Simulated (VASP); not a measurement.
Output of a VASP run:

### OUTCAR
```
 ion  position               nearest neighbor table
   1  0.000  0.000  0.500-   3 2.53   4 2.53   4 2.53   3 2.53   4 2.53   3 2.53   2 2.79   2 2.79
  LATTYP: Found a hexagonal cell.
 ALAT       =     3.6455998164
 C/A-ratio  =     1.5322581417
 Subroutine PRICEL returns:
 Original cell was already a primitive cell.
 Subroutine GETGRP returns: Found 24 space group operations
The static configuration has the point symmetry D_3d.
 The point group associated with its full space group is D_6h.
The dynamic configuration has the point symmetry D_3d.
The overall configuration has the point symmetry D_3d.
 Subroutine INISYM returns: Found 24 space group operations
 Subroutine IBZKPT returns following result:
 Found     10 irreducible k-points:

 Following reciprocal coordinates:
            Coordinates               Weight
  0.000000  0.000000  0.000000      1.000000
  0.200000  0.000000  0.000000      6.000000
  0.400000  0.000000  0.000000      6.000000
  0.200000  0.200000  0.000000      6.000000
  0.400000  0.200000  0.000000      6.000000
  0.000000  0.000000  0.333333      2.000000
  0.200000  0.000000  0.333333     12.000000
  0.400000  0.000000  0.333333     12.000000
  0.200000  0.200000  0.333333     12.000000
  0.400000  0.200000  0.333333     12.000000
   k-points           NKPTS =     10   k-points in BZ     NKDIM =     10   number of bands    NBANDS=     26
   number of dos      NEDOS =    301   number of ions     NIONS =      4
   total plane-waves  NPLWV =  18432
   dimension x,y,z NGX =    24 NGY =   24 NGZ =   32
   dimension x,y,z NGXF=    48 NGYF=   48 NGZF=   64
   ions per type =               2   2
   PREC   = accura    normal or accurate (medium, high low for compatibility)
   ISTART =      0    job   : 0-new  1-cont  2-samecut
   ICHARG =      2    charge: 1-file 2-atom 10-const
   ISPIN  =      2    spin polarized calculation?
   LNONCOLLINEAR =      F non collinear calculations
   LSORBIT =      F    spin-orbit coupling
   INIWAV =      1    electr: 0-lowe 1-rand  2-diag
   ENCUT  =  300.0 eV  22.05 Ry    4.70 a.u.   5.15  5.15  7.89*2*pi/ulx,y,z
   NELM   =    100;   NELMIN=  2; NELMDL= -5     # of ELM steps
   EDIFF  = 0.1E-05   stopping-criterion for ELM
   LREAL  =      F    real-space projection
   NLSPLINE    = F    spline interpolate recip. space projectors
   LMAXMIX     =    4 max onsite mixed and CHGCAR
   VOSKOWN=      0    Vosko Wilk Nusair interpolation
   EDIFFG = 0.1E-04   stopping-criterion for IOM
   NSW    =      0    number of steps for IOM
   NBLOCK =      1;   KBLOCK =      1    inner block; outer block
   IBRION =     -1    ionic relax: 0-MD 1-quasi-New 2-CG
   NFREE  =      0    steps in history (QN), initial steepest desc. (CG)
   ISIF   =      2    stress and relaxation
   ISYM   =      2    0-nonsym 1-usesym 2-fastsym
   TEIN   =    0.0    initial temperature
   TEBEG  =    0.0;   TEEND  =   0.0 temperature during run
   SMASS  =  -3.00    Nose mass-parameter (am)
   PSTRESS=    0.0 pullay stress
   NELECT =      36.0000    total number of electrons
   EFERMI =   0.00;   METHOD = LEGACY
   ISMEAR =     0;   SIGMA  =   0.05  broadening in eV -4-tet -1-fermi 0-gaus
   IALGO  =     38    algorithm
   LDIAG  =      T    sub-space diagonalisation (order eigenvalues)
   IMIX   =      4    mixing-type and parameters
     AMIX     =   0.40;   BMIX     =  1.00
     AMIX_MAG =   1.60;   BMIX_MAG =  1.00
     AMIN     =   0.10
   GGA     = PE    functional components
   VOSKOWN =     0    Vosko Wilk Nusair interpolation
   LHFCALC =     F    Hartree Fock is set to
   LHFONE  =     F    Hartree Fock one center treatment
   AEXX    =    0.0000 exact exchange contribution
   IVDW    =     0    specifies the selected vdW correction
   LEPSILON=     F    determine dielectric tensor
   LRPA    =     F    only Hartree local field effects (RPA)
  energy-cutoff  :      300.00
  volume of cell :       64.29
      direct lattice vectors                 reciprocal lattice vectors
     1.822800000 -3.157182000  0.000000000     0.274303270 -0.158369077  0.000000000
...
```

### OSZICAR
```
       N       E                     dE             d eps       ncg     rms          rms(c)
DAV:   1     0.254858281835E+03    0.25486E+03   -0.15154E+04  1192   0.103E+03
DAV:   2    -0.161293962968E+02   -0.27099E+03   -0.26006E+03  1076   0.334E+02
DAV:   3    -0.306202288366E+02   -0.14491E+02   -0.14157E+02  1216   0.843E+01
DAV:   4    -0.308751666406E+02   -0.25494E+00   -0.25432E+00  1166   0.107E+01
DAV:   5    -0.308782040969E+02   -0.30375E-02   -0.30367E-02  1142   0.132E+00    0.179E+01
DAV:   6    -0.316364939422E+02   -0.75829E+00   -0.35177E+01  1084   0.604E+01    0.205E+01
DAV:   7    -0.281605359013E+02    0.34760E+01   -0.14267E+01  1072   0.421E+01    0.533E+00
DAV:   8    -0.282299799831E+02   -0.69444E-01   -0.93259E-01  1092   0.528E+00    0.290E+00
DAV:   9    -0.282226712699E+02    0.73087E-02   -0.13976E-01  1106   0.326E+00    0.130E+00
DAV:  10    -0.282284469572E+02   -0.57757E-02   -0.20704E-02  1124   0.942E-01    0.602E-01
DAV:  11    -0.282300905350E+02   -0.16436E-02   -0.43557E-03  1170   0.529E-01    0.265E-01
DAV:  12    -0.282302485273E+02   -0.15799E-03   -0.64261E-04  1176   0.215E-01    0.700E-02
DAV:  13    -0.282302183876E+02    0.30140E-04   -0.12605E-04  1130   0.683E-02    0.313E-02
DAV:  14    -0.282302259131E+02   -0.75255E-05   -0.18648E-05  1132   0.361E-02    0.124E-02
DAV:  15    -0.282302249468E+02    0.96633E-06   -0.15450E-06   656   0.107E-02
   1 F= -.28230225E+02 E0= -.28228226E+02  d E =-.399845E-02  mag=     6.0102
```

### OUTCAR
```
------------------------ aborting loop because EDIFF is reached ----------------------------------------
  FORCE on cell =-STRESS in cart. coord.  units (eV):
  Direction    XX          YY          ZZ          XY          YZ          ZX
  --------------------------------------------------------------------------------------
  Total        0.6136950      0.6136949     -0.8586641      0.0000000      0.0000000     -0.0000000
  in kB       15.2930319     15.2930299    -21.3975628      0.0000000      0.0000000     -0.0000000
  external PRESSURE =       3.0628330 kB  Pullay stress =       0.0000000 kB
  volume of cell :       64.29
      direct lattice vectors                 reciprocal lattice vectors
     1.822800000 -3.157182000  0.000000000     0.274303270 -0.158369077  0.000000000
     1.822800000  3.157182000  0.000000000     0.274303270  0.158369077  0.000000000
     0.000000000  0.000000000  5.586000000     0.000000000  0.000000000  0.179018976
 POSITION                                       TOTAL-FORCE (eV/Angst)
 -----------------------------------------------------------------------------------
      0.00000      0.00000      2.79300         0.000000      0.000000     -0.000000
      0.00000      0.00000      0.00000         0.000000      0.000000     -0.000000
      1.82280      1.05240      1.39650        -0.000000     -0.000000      0.000000
      1.82280     -1.05240      4.18950         0.000000      0.000000     -0.000000
 -----------------------------------------------------------------------------------
    total drift:                               -0.000000     -0.000000      0.000000
  FREE ENERGIE OF THE ION-ELECTRON SYSTEM (eV)
  ---------------------------------------------------
  free  energy   TOTEN  =       -28.2302249468 eV

  energy  without entropy=      -28.2262264935  energy(sigma->0) =      -28.22822572

 total charge

# of ion       s       p       d       tot
------------------------------------------
    1        0.290   6.267   5.089  11.645
    2        0.290   6.267   5.089  11.645
    3        1.218   1.540   0.058   2.816
    4        1.218   1.540   0.058   2.816
--------------------------------------------------
tot          3.016  15.613  10.294  28.923

 magnetization (x)

# of ion       s       p       d       tot
------------------------------------------
    1        0.034   0.029   2.973   3.036
    2        0.034   0.029   2.973   3.036
    3        0.004  -0.116   0.009  -0.102
    4        0.004  -0.116   0.009  -0.102
--------------------------------------------------
tot          0.076  -0.172   5.965   5.868
```
(Selected blocks of OUTCAR.)

POSCAR:
```
MnAs
1
    1.8228000000    -3.1571820000     0.0000000000
    1.8228000000     3.1571820000     0.0000000000
    0.0000000000     0.0000000000     5.5860000000
Mn As
2 2
Direct
  0.0000000000   0.0000000000   0.5000000000
  0.0000000000   0.0000000000   0.0000000000
  0.3333330000   0.6666670000   0.2500000000
  0.6666670000   0.3333330000   0.7500000000
```

### Question
Write an INCAR and KPOINTS that could have produced this output.

### Answer
Several could match; the one computed here: the input of the run itself, PBE GGA, plane waves, VASP's PBE PAW potentials (set 64).

### INCAR
```
SYSTEM  =  MnAs
PREC  =  Accurate; ENCUT  =  300; LREAL  =  .FALSE.
LASPH  =  .TRUE.
EDIFF  =  1E-6; NELM  =  100; ALGO  =  Normal
LMAXMIX  =  4
ISMEAR  =  0; SIGMA  =  0.05
GGA  =  PE
MAGMOM  =  3.5 3.5 0.0 0.0
ISPIN  =  2
ISIF  =  2
LWAVE  =  .FALSE.; LCHARG  =  .FALSE.; LORBIT  =  11
```

File KPOINTS:
```
Automatic mesh
0
Gamma
5 5 3
0 0 0
```

POTCAR, in this order: Mn_pv As (PBE.64 set). Program: vasp_std.

At this cut-off the stress carries a Pulay error, which pulls relaxed volumes low. The moments were started parallel, and other spin orders were not tried in this run.

The structure is a typed MnAs crystal (P6_3/mmc). The cell was not relaxed at this level, and its volume differs by -5.9 % from the start's. The k-mesh is coarse (spacing up to 0.40 per Å, 2π included), so the numbers may not be converged in it.
